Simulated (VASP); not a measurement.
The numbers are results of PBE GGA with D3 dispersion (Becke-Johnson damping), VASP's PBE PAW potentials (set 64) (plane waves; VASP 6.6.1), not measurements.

VASP ran on this input.

INCAR:
```
SYSTEM = CdSe
PREC = Accurate; ENCUT = 520; LREAL = .FALSE.
LASPH = .TRUE.
EDIFF = 1E-7; NELM = 100; ALGO = Normal
LMAXMIX = 4
ISMEAR = 0; SIGMA = 0.05
GGA = PE; IVDW = 12
ISIF = 2
LWAVE = .FALSE.; LCHARG = .FALSE.
```

File POSCAR:
```
CdSe
4.2860460
  0.0000000000   0.7071067281   0.7071067281
  0.7071067281   0.0000000000   0.7071067281
  0.7071067281   0.7071067281   0.0000000000
Cd Se
1 1
Direct
  0.0000000000   0.0000000000   0.0000000000
  0.2500000000   0.2500000000   0.2500000000
```

KPOINTS:
```
Automatic mesh
0
Gamma
8 8 8
0 0 0
```

POTCAR, in this order: Cd Se (PBE.64 set). Program: vasp_std.

Output of the run:

### OUTCAR
```
 ion  position               nearest neighbor table
   1  0.000  0.000  0.000-   2 2.62   2 2.62   2 2.62   2 2.62
   2  0.250  0.250  0.250-   1 2.62   1 2.62   1 2.62   1 2.62
  LATTYP: Found a face centered cubic cell.
 ALAT       =     6.0613839268
 Subroutine PRICEL returns:
 Original cell was already a primitive cell.
 Subroutine GETGRP returns: Found 24 space group operations
The static configuration has the point symmetry T_d .
The dynamic configuration has the point symmetry T_d .
 Subroutine INISYM returns: Found 24 space group operations
 Subroutine IBZKPT returns following result:
 Found     29 irreducible k-points:

 Following reciprocal coordinates:
            Coordinates               Weight
  0.000000  0.000000  0.000000      1.000000
  0.125000  0.000000  0.000000      8.000000
  0.250000  0.000000  0.000000      8.000000
  0.375000  0.000000  0.000000      8.000000
  0.500000  0.000000  0.000000      4.000000
  0.125000  0.125000  0.000000      6.000000
  0.250000  0.125000  0.000000     24.000000
  0.375000  0.125000  0.000000     24.000000
  0.500000  0.125000  0.000000     24.000000
 -0.375000  0.125000  0.000000     24.000000
 -0.250000  0.125000  0.000000     24.000000
 -0.125000  0.125000  0.000000     12.000000
  0.250000  0.250000  0.000000      6.000000
  0.375000  0.250000  0.000000     24.000000
  0.500000  0.250000  0.000000     24.000000
 -0.375000  0.250000  0.000000     24.000000
 -0.250000  0.250000  0.000000     12.000000
  0.375000  0.375000  0.000000      6.000000
  0.500000  0.375000  0.000000     24.000000
 -0.375000  0.375000  0.000000     12.000000
  0.500000  0.500000  0.000000      3.000000
  0.375000  0.250000  0.125000     24.000000
  0.500000  0.250000  0.125000     48.000000
 -0.375000  0.250000  0.125000     24.000000
  0.500000  0.375000  0.125000     24.000000
 -0.375000  0.375000  0.125000     48.000000
 -0.250000  0.375000  0.125000     24.000000
 -0.375000  0.500000  0.125000     12.000000
 -0.250000  0.500000  0.250000      6.000000
   k-points           NKPTS =     29   k-points in BZ     NKDIM =     29   number of bands    NBANDS=     13
   number of dos      NEDOS =    301   number of ions     NIONS =      2
   total plane-waves  NPLWV =  32768
   dimension x,y,z NGX =    32 NGY =   32 NGZ =   32
   dimension x,y,z NGXF=    64 NGYF=   64 NGZF=   64
   ions per type =               1   1
   PREC   = accura    normal or accurate (medium, high low for compatibility)
   ISTART =      0    job   : 0-new  1-cont  2-samecut
   ICHARG =      2    charge: 1-file 2-atom 10-const
   ISPIN  =      1    spin polarized calculation?
   LNONCOLLINEAR =      F non collinear calculations
   LSORBIT =      F    spin-orbit coupling
   INIWAV =      1    electr: 0-lowe 1-rand  2-diag
   ENCUT  =  520.0 eV  38.22 Ry    6.18 a.u.   7.97  7.97  7.97*2*pi/ulx,y,z
   NELM   =    100;   NELMIN=  2; NELMDL= -5     # of ELM steps
   EDIFF  = 0.1E-06   stopping-criterion for ELM
   LREAL  =      F    real-space projection
   NLSPLINE    = F    spline interpolate recip. space projectors
   LMAXMIX     =    4 max onsite mixed and CHGCAR
   VOSKOWN=      0    Vosko Wilk Nusair interpolation
   EDIFFG = 0.1E-05   stopping-criterion for IOM
   NSW    =      0    number of steps for IOM
   NBLOCK =      1;   KBLOCK =      1    inner block; outer block
   IBRION =     -1    ionic relax: 0-MD 1-quasi-New 2-CG
   NFREE  =      0    steps in history (QN), initial steepest desc. (CG)
   ISIF   =      2    stress and relaxation
   ISYM   =      2    0-nonsym 1-usesym 2-fastsym
   TEIN   =    0.0    initial temperature
   TEBEG  =    0.0;   TEEND  =   0.0 temperature during run
   SMASS  =  -3.00    Nose mass-parameter (am)
...
```

**OSZICAR**
```
       N       E                     dE             d eps       ncg     rms          rms(c)
DAV:   1     0.110617529695E+03    0.11062E+03   -0.90022E+03   754   0.125E+03
DAV:   2    -0.115640020286E+01   -0.11177E+03   -0.10706E+03   884   0.293E+02
DAV:   3    -0.580210417497E+01   -0.46457E+01   -0.46364E+01   889   0.615E+01
DAV:   4    -0.582750988137E+01   -0.25406E-01   -0.25401E-01   844   0.447E+00
DAV:   5    -0.582766756221E+01   -0.15768E-03   -0.15768E-03   869   0.323E-01    0.666E+00
DAV:   6    -0.547481437290E+01    0.35285E+00   -0.66152E-01  1005   0.110E+01    0.514E+00
DAV:   7    -0.545307480416E+01    0.21740E-01   -0.17109E-01   814   0.317E+00    0.218E+00
DAV:   8    -0.545387349815E+01   -0.79869E-03   -0.16239E-02   799   0.191E+00    0.253E-01
DAV:   9    -0.545397632991E+01   -0.10283E-03   -0.21430E-03   854   0.719E-01    0.549E-02
DAV:  10    -0.545404365867E+01   -0.67329E-04   -0.24309E-04   799   0.233E-01    0.453E-02
DAV:  11    -0.545408679511E+01   -0.43136E-04   -0.74305E-05   764   0.684E-02    0.126E-02
DAV:  12    -0.545408637085E+01    0.42427E-06   -0.67147E-06   909   0.397E-02    0.527E-03
DAV:  13    -0.545408686200E+01   -0.49115E-06   -0.21365E-06   769   0.147E-02    0.232E-03
DAV:  14    -0.545408689748E+01   -0.35479E-07   -0.55047E-08   602   0.188E-03
   1 F= -.60992802E+01 E0= -.60992802E+01  d E =-.544346E-14
```

**OUTCAR**
```
------------------------ aborting loop because EDIFF is reached ----------------------------------------
 Edisp (eV)   -0.64519
  FORCE on cell =-STRESS in cart. coord.  units (eV):
  Direction    XX          YY          ZZ          XY          YZ          ZX
  --------------------------------------------------------------------------------------
  Total       0.57255     0.57255     0.57255    -0.00000     0.00000     0.00000
  in kB      16.47665    16.47665    16.47665    -0.00000     0.00000     0.00000
  external pressure =       16.48 kB  Pullay stress =        0.00 kB
  volume of cell :       55.67
      direct lattice vectors                 reciprocal lattice vectors
     0.000000000  3.030691963  3.030691963    -0.164978825  0.164978825  0.164978825
     3.030691963  0.000000000  3.030691963     0.164978825 -0.164978825  0.164978825
     3.030691963  3.030691963  0.000000000     0.164978825  0.164978825 -0.164978825
  FREE ENERGIE OF THE ION-ELECTRON SYSTEM (eV)
  ---------------------------------------------------
  free  energy   TOTEN  =        -6.0992801953 eV

  energy  without entropy=       -6.0992801953  energy(sigma->0) =       -6.09928020
```
(Selected blocks of OUTCAR.)

### OUTCAR
```
 val. band max:        1.0253760088   @ k =   0.0000   0.0000   0.0000

 cond. band min:       1.6563508651   @ k =   0.0000   0.0000   0.0000


 Fermi energy:         1.2710207718

 k-point     1 :       0.0000    0.0000    0.0000
  band No.  band energies     occupation
      1     -11.6275      2.00000
      2      -6.9448      2.00000
      3      -6.9448      2.00000
      4      -6.9448      2.00000
      5      -6.5588      2.00000
      6      -6.5588      2.00000
      7       1.0254      2.00000
      8       1.0254      2.00000
      9       1.0254      2.00000
     10       1.6564      0.00000
     11       6.9606      0.00000
     12       6.9606      0.00000
     13       6.9607      0.00000

 k-point     2 :       0.1250    0.0000    0.0000
  band No.  band energies     occupation
      1     -11.5725      2.00000
      2      -6.9271      2.00000
      3      -6.9271      2.00000
      4      -6.8964      2.00000
      5      -6.5598      2.00000
      6      -6.5598      2.00000
      7      -0.1916      2.00000
      8       0.8972      2.00000
      9       0.8972      2.00000
     10       2.6552      0.00000
     11       6.7575      0.00000
     12       7.1668      0.00000
     13       7.1668      0.00000

 k-point     3 :       0.2500    0.0000    0.0000
  band No.  band energies     occupation
      1     -11.4381      2.00000
      2      -6.8884      2.00000
      3      -6.8884      2.00000
      4      -6.7302      2.00000
      5      -6.5567      2.00000
      6      -6.5567      2.00000
      7      -1.6689      2.00000
      8       0.6147      2.00000
      9       0.6147      2.00000
     10       3.3462      0.00000
     11       7.0120      0.00000
     12       7.4858      0.00000
     13       7.4858      0.00000

 k-point     4 :       0.3750    0.0000    0.0000
  band No.  band energies     occupation
      1     -11.3021      2.00000
      2      -6.8578      2.00000
      3      -6.8578      2.00000
...
```

The compound is CdSe in the zinc blende structure, whereas wurtzite is the usual form. This cell is one point of a volume scan, at 0.97 of the reference volume.
